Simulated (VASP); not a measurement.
# Al4W3C4 (an interface model) in VASP: single point with PBE+D3(BJ)

Aim: the single point of Al4W3C4 (an interface model) with PBE+D3(BJ).

Everything below comes from runs of VASP 6.6.1. Logs are shortened: lines on timing, memory, paths and dates and some standing lists are left out, and cuts for length are marked.

**1. The crystal as given**

The cell holds a interface, 11 atoms: a = 2.920 Å, b = 2.920 Å, c = 28.583 Å, α = 90.00°, β = 90.00°, γ = 120.00°.

The cell was built by a generator and needn't be a form met in nature.

**2. Single point, PBE+D3(BJ)**

INCAR reads:

```
ALGO = Fast
DIPOL = 0.5 0.5 0.462
EDIFF = 1E-6
ENCUT = 520
GGA = PE
IDIPOL = 3
ISIF = 2
ISMEAR = 1
IVDW = 12
LASPH = True
LCHARG = False
LDIPOL = True
LREAL = False
LWAVE = False
NBANDS = 46
NELM = 100
PREC = Accurate
SIGMA = 0.1
```

KPOINTS reads:

```
k-points
0
Gamma
  15 15 1
```

POSCAR reads:

```
Al4W3C4
1.0
    1.4602435473      2.5292160153      0.0000000000
   -2.9204870946      0.0000000000      0.0000000000
    0.0000000000      0.0000000000     28.5828597884
C W Al
4 3 4
Direct
    0.6666666667      0.3333333333      0.2099160142
    0.6666666667      0.3333333333      0.3013825742
    0.6666666667      0.3333333333      0.3996603842
    0.6666666667      0.3333333333      0.4972140473
    0.0000000000      0.0000000000      0.2482017344
    0.0000000000      0.0000000000      0.3498770085
    0.0000000000      0.0000000000      0.4492800595
    0.3333333333      0.6666666667      0.5359819038
    0.0000000000      1.0000000000      0.6161404051
    0.6666666667      0.3333333333      0.6949455205
    0.3333333333      0.6666666667      0.7758730563
```

Potentials or basis: VASP PAW PBE potentials, release 64 (C, W_sv, Al).

On the command line:

```sh
$ cat potpaw_PBE.64/C/POTCAR potpaw_PBE.64/W_sv/POTCAR potpaw_PBE.64/Al/POTCAR > POTCAR
$ mpirun -np 1 vasp_std > vasp.out
```

OUTCAR:

```text
EDIFF = 1E-6
   ENCUT = 520
   GGA = PE
   ISIF = 2
   ISMEAR = 1
   IVDW = 12
   LASPH = True
   LREAL = False
   NELM = 100
   PREC = Accurate
 IVDW          = 12

 ion  position               nearest neighbor table
   1  0.667  0.333  0.210-   5 2.01   5 2.01   5 2.01
   2  0.667  0.333  0.301-   6 2.18   6 2.18   6 2.18   5 2.27   5 2.27   5 2.27
   3  0.667  0.333  0.400-   7 2.20   7 2.20   7 2.20   6 2.21   6 2.21   6 2.21
   4  0.667  0.333  0.497-   8 2.02   8 2.02   8 2.02   7 2.17   7 2.17   7 2.17
   5  0.000  0.000  0.248-   1 2.01   1 2.01   1 2.01   2 2.27   2 2.27   2 2.27   6 2.91
   6  0.000  0.000  0.350-   2 2.18   2 2.18   2 2.18   3 2.21   3 2.21   3 2.21   7 2.84   5 2.91

   7  0.000  0.000  0.449-   4 2.17   4 2.17   4 2.17   3 2.20   3 2.20   3 2.20   6 2.84   8 3.00
                             8 3.00   8 3.00
   8  0.333  0.667  0.536-   4 2.02   4 2.02   4 2.02   9 2.84   9 2.84   9 2.84   7 3.00   7 3.00
                             7 3.00
   9  0.000  0.000  0.616-  10 2.81  10 2.81  10 2.81   8 2.84   8 2.84   8 2.84
  10  0.667  0.333  0.695-   9 2.81   9 2.81   9 2.81  11 2.86  11 2.86  11 2.86
  11  0.333  0.667  0.776-  10 2.86  10 2.86  10 2.86

  LATTYP: Found a hexagonal cell.
 ALAT       =     2.9204870946
 C/A-ratio  =     9.7870180086

  Lattice vectors:

 A1 = (   1.4602435473,   2.5292160153,   0.0000000000)
 A2 = (  -2.9204870946,   0.0000000000,   0.0000000000)
 A3 = (   0.0000000000,   0.0000000000,  28.5828597884)

Analysis of symmetry for initial positions (statically):
=====================================================================
 Subroutine PRICEL returns:
 Original cell was already a primitive cell.

 Routine SETGRP: Setting up the symmetry group for a
 hexagonal supercell.

 Subroutine GETGRP returns: Found  6 space group operations
 (whereof  6 operations were pure point group operations)
 out of a pool of 24 trial point group operations.

The static configuration has the point symmetry C_3v.

Analysis of symmetry for dynamics (positions and initial velocities):
=====================================================================
 Subroutine PRICEL returns:
 Original cell was already a primitive cell.

 Routine SETGRP: Setting up the symmetry group for a
 hexagonal supercell.

 Subroutine GETGRP returns: Found  6 space group operations
 (whereof  6 operations were pure point group operations)
 out of a pool of 24 trial point group operations.

The dynamic configuration has the point symmetry C_3v.

 Subroutine INISYM returns: Found  6 space group operations
 (whereof  6 operations are pure point group operations),
 and found     1 'primitive' translations

----------------------------------------------------------------------------------------

                                     Primitive cell

  volume of cell :     211.1285

  direct lattice vectors                    reciprocal lattice vectors
     1.460243547  2.529216015  0.000000000     0.000000000  0.395379435  0.000000000
    -2.920487095  0.000000000  0.000000000    -0.342408635  0.197689718  0.000000000
     0.000000000  0.000000000 28.582859788     0.000000000  0.000000000  0.034986002

  length of vectors
     2.920487095  2.920487095 28.582859788     0.395379435  0.395379435  0.034986002

  position of ions in fractional coordinates (direct lattice)
     0.666666667  0.333333333  0.209916014
     0.666666667  0.333333333  0.301382574
     0.666666667  0.333333333  0.399660384
     0.666666667  0.333333333  0.497214047
     0.000000000  0.000000000  0.248201734
     0.000000000  0.000000000  0.349877009
     0.000000000  0.000000000  0.449280059
     0.333333333  0.666666667  0.535981904
     0.000000000  0.000000000  0.616140405
     0.666666667  0.333333333  0.694945520
     0.333333333  0.666666667  0.775873056

  ion indices of the primitive-cell ions
   primitive index   ion index
                 1           1
                 2           2
                 3           3
                 4           4
                 5           5
                 6           6
                 7           7
                 8           8
                 9           9
                10          10
                11          11

----------------------------------------------------------------------------------------

 KPOINTS: k-points

Automatic generation of k-mesh.
 Grid dimensions read from file:
 generate k-points for:   15   15    1

 Generating k-lattice:

  Cartesian coordinates                     Fractional coordinates (reciprocal lattice)
     0.000000000  0.026358629  0.000000000     0.066666667  0.000000000  0.000000000
    -0.022827242  0.013179315  0.000000000     0.000000000  0.066666667  0.000000000
     0.000000000  0.000000000  0.034986002     0.000000000  0.000000000  1.000000000

  Length of vectors
     0.026358629  0.026358629  0.034986002

  Shift w.r.t. Gamma in fractional coordinates (k-lattice)
     0.000000000  0.000000000  0.000000000

 Subroutine IBZKPT returns following result:
 ===========================================

 Found     27 irreducible k-points:

 Following reciprocal coordinates:
            Coordinates               Weight
  0.000000  0.000000  0.000000      1.000000
  0.066667  0.000000  0.000000      6.000000
  0.133333  0.000000  0.000000      6.000000
  0.200000  0.000000  0.000000      6.000000
  0.266667  0.000000  0.000000      6.000000
  0.333333  0.000000  0.000000      6.000000
[... 16 lines left out ...]
  0.333333  0.200000  0.000000     12.000000
  0.400000  0.200000  0.000000      6.000000
 [... further k-points ...]
   k-points           NKPTS =     27   k-points in BZ     NKDIM =     27   number of bands    NBANDS=     46
   number of dos      NEDOS =    301   number of ions     NIONS =     11
   total plane-waves  NPLWV = 124416
   dimension x,y,z NGX =    24 NGY =   24 NGZ =  216
   dimension x,y,z NGXF=    48 NGYF=   48 NGZF=  432
   ions per type =               4   3   4
   NGX,Y,Z   is equivalent  to a cutoff of  13.66, 13.66, 12.56 a.u.
   NGXF,Y,Z  is equivalent  to a cutoff of  27.32, 27.32, 25.13 a.u.
 SYSTEM =  unknown system
   PREC   = accura    normal or accurate (medium, high low for compatibility)
   ISTART =      0    job   : 0-new  1-cont  2-samecut
   ICHARG =      2    charge: 1-file 2-atom 10-const
   ISPIN  =      1    spin polarized calculation?
   LNONCOLLINEAR =      F non collinear calculations
   LSORBIT =      F    spin-orbit coupling
   LASPH  =      T    aspherical Exc in radial PAW
   ENCUT  =  520.0 eV  38.22 Ry    6.18 a.u.   5.43  5.43 53.15*2*pi/ulx,y,z
   NELM   =    100;   NELMIN=  2; NELMDL= -5     # of ELM steps
   EDIFF  = 0.1E-05   stopping-criterion for ELM
   LREAL  =      F    real-space projection
   EDIFFG = 0.1E-04   stopping-criterion for IOM
   NSW    =      0    number of steps for IOM
   IBRION =     -1    ionic relax: 0-MD 1-quasi-New 2-CG
   NFREE  =      0    steps in history (QN), initial steepest desc. (CG)
   ISIF   =      2    stress and relaxation
   ISYM   =      2    0-nonsym 1-usesym 2-fastsym
   POTIM  = 0.5000    time-step for ionic-motion
   TEBEG  =    0.0;   TEEND  =   0.0 temperature during run
   PSTRESS=    0.0 pullay stress
   NELECT =      70.0000    total number of electrons
   NUPDOWN=      -1.0000    fix difference up-down
   EMIN   =  10.00;   EMAX   =-10.00  energy-range for DOS
   EFERMI =   0.00;   METHOD = LEGACY
   ISMEAR =     1;   SIGMA  =   0.10  broadening in eV -4-tet -1-fermi 0-gaus
   EFERMI_NEDOS =   21; number of points for ismear=-14 and -15
   IALGO  =     68    algorithm
   IMIX   =      4    mixing-type and parameters
     AMIX     =   0.40;   BMIX     =  1.00
     AMIX_MAG =   1.60;   BMIX_MAG =  1.00
  volume/ion in A,a.u.               =      19.19       129.52
  Fermi-wavevector in a.u.,A,eV,Ry     =   1.133075  2.141201 17.467953  1.283858
  Thomas-Fermi vector in A             =   2.269777
   LORBIT       =      0    0 simple, 1 ext, 2 COOP (PROOUT), +10 PAW based schemes
   GGA     = PE    functional components
   LHFCALC =     F    Hartree Fock is set to
   AEXX    =    0.0000 exact exchange contribution
   IVDW    =    12    specifies the selected vdW correction
   LEPSILON=     F    determine dielectric tensor
   LRPA    =     F    only Hartree local field effects (RPA)
 non-spin polarized calculation
 RMM-DIIS sequential band-by-band and
 Methfessel and Paxton  Order N= 1 SIGMA  =   0.10
  energy-cutoff  :      520.00
  volume of cell :      211.13
 maximum number of plane-waves:      5787
 NGX is ok and might be reduce to    24
   NGX = 11   NGY = 11   NGZ =107

 dipolmoment           0.000000      0.000000      0.017831 electrons x Angstroem

 number of electron      70.0000000 magnetization

 dipolmoment           0.000000      0.000000     -0.092364 electrons x Angstroem

 Free energy of the ion-electron system (eV)
  ---------------------------------------------------
  ext. energy  EPLUGINS =         0.00000000
  ---------------------------------------------------
  free energy    TOTEN  =       -88.28900141 eV

  energy without entropy =      -88.28769080  energy(sigma->0) =      -88.28856454

 E-fermi :   4.0999     XC(G=0):  -8.1892

 val. band max:        4.0943357304   @ k =   0.4000   0.0667   0.0000
 cond. band min:       4.1464821257   @ k =   0.3333   0.2000   0.0000
 fundamental gap:      0.0521463953
 Fermi energy:         4.0998604122

 k-point     1 :       0.0000    0.0000    0.0000
  band No.  band energies     occupation
      1     -70.1484      2.00000
      2     -69.9929      2.00000
      3     -69.8624      2.00000
      4     -34.6426      2.00000
      5     -34.3204      2.00000
      6     -34.0593      2.00000
[... 38 lines left out ...]
     45       9.0169      0.00000
     46      10.4117      0.00000
[... 1086 lines left out ...]
      6     -34.5258      2.00000
[... 38 lines left out ...]
     45       7.8322      0.00000
     46       8.0616      0.00000

 [... further k-points ...]

------------------------ aborting loop because EDIFF is reached ----------------------------------------

 vacuum level on the upper side and lower side of the slab       (xc-potential included)        -1.539         0.761

 Edisp (eV)   -3.82894

 E8    (eV) :    -1.7390

  FORCE on cell =-STRESS in cart. coord.  units (eV):
  Direction    XX          YY          ZZ          XY          YZ          ZX
  --------------------------------------------------------------------------------------
  -------------------------------------------------------------------------------------
  Total       2.26722     2.26722    -2.76454     0.00000     0.00000     0.00000
  in kB      17.20511    17.20511   -20.97910     0.00000     0.00000     0.00000
  external pressure =        4.48 kB  Pullay stress =        0.00 kB

 VOLUME and BASIS-vectors are now :
 -----------------------------------------------------------------------------
  energy-cutoff  :      520.00
  volume of cell :      211.13
      direct lattice vectors                 reciprocal lattice vectors
     1.460243547  2.529216015  0.000000000     0.000000000  0.395379435  0.000000000
    -2.920487095  0.000000000  0.000000000    -0.342408635  0.197689718  0.000000000
     0.000000000  0.000000000 28.582859788     0.000000000  0.000000000  0.034986002

 POSITION                                       TOTAL-FORCE (eV/Angst)
 -----------------------------------------------------------------------------------
      0.00000      1.68614      6.00000         0.000000     -0.000000     -0.016982
      0.00000      1.68614      8.61438         0.000000      0.000000      0.027421
      0.00000      1.68614     11.42344         0.000000      0.000000     -0.001297
      0.00000      1.68614     14.21180        -0.000000      0.000000      0.027697
      0.00000      0.00000      7.09432         0.000000     -0.000000      0.186863
      0.00000      0.00000     10.00049        -0.000000      0.000000      0.032059
      0.00000      0.00000     12.84171        -0.000000      0.000000     -0.021153
     -1.46024      0.84307     15.31990         0.000000      0.000000     -0.034332
      0.00000      0.00000     17.61105        -0.000000     -0.000000     -0.050829
      0.00000      1.68614     19.86353        -0.000000      0.000000     -0.061027
     -1.46024      0.84307     22.17667        -0.000000      0.000000     -0.088420
 -----------------------------------------------------------------------------------
    total drift:                               -0.000000     -0.000000     -0.001285

  FREE ENERGIE OF THE ION-ELECTRON SYSTEM (eV)
  ---------------------------------------------------
  free  energy   TOTEN  =       -92.1179415965 eV

  energy  without entropy=      -92.1166309881  energy(sigma->0) =      -92.11750473

 vacuum level on the upper side and lower side of the slab         7.609         9.991
```

It took 17 min on 1 thread of Intel Xeon Platinum 8559C (Emerald Rapids), shared host; peak memory 0.5 GiB.

What came out:

```
Free energy                : -92.1179 eV
Largest force              : 0.187 eV/Å
Band gap on the k mesh     : none (metal or under the smearing width)
Dispersion energy per atom : -0.348 eV
```

Forces on the atoms (eV/Å):
```
C    0.000  0.000 -0.017
C    0.000  0.000  0.027
C    0.000  0.000 -0.001
C    0.000  0.000  0.028
W    0.000  0.000  0.187
W    0.000  0.000  0.032
W    0.000  0.000 -0.021
Al   0.000  0.000 -0.034
Al   0.000  0.000 -0.051
Al   0.000  0.000 -0.061
Al   0.000  0.000 -0.088
```

Levels at points of the mesh, in eV from the Fermi level:
| k point | band 31 | band 32 | band 33 | band 34 | band 35 | band 36 | band 37 | band 38 | band 39 | band 40 |
| --- | --- | --- | --- | --- | --- | --- | --- | --- | --- | --- |
| (0.00, 0.00, 0.00) | -1.84 | -1.83 | 0.05 | 0.19 | 0.19 | 0.52 | 1.67 | 1.67 | 1.82 | 3.14 |
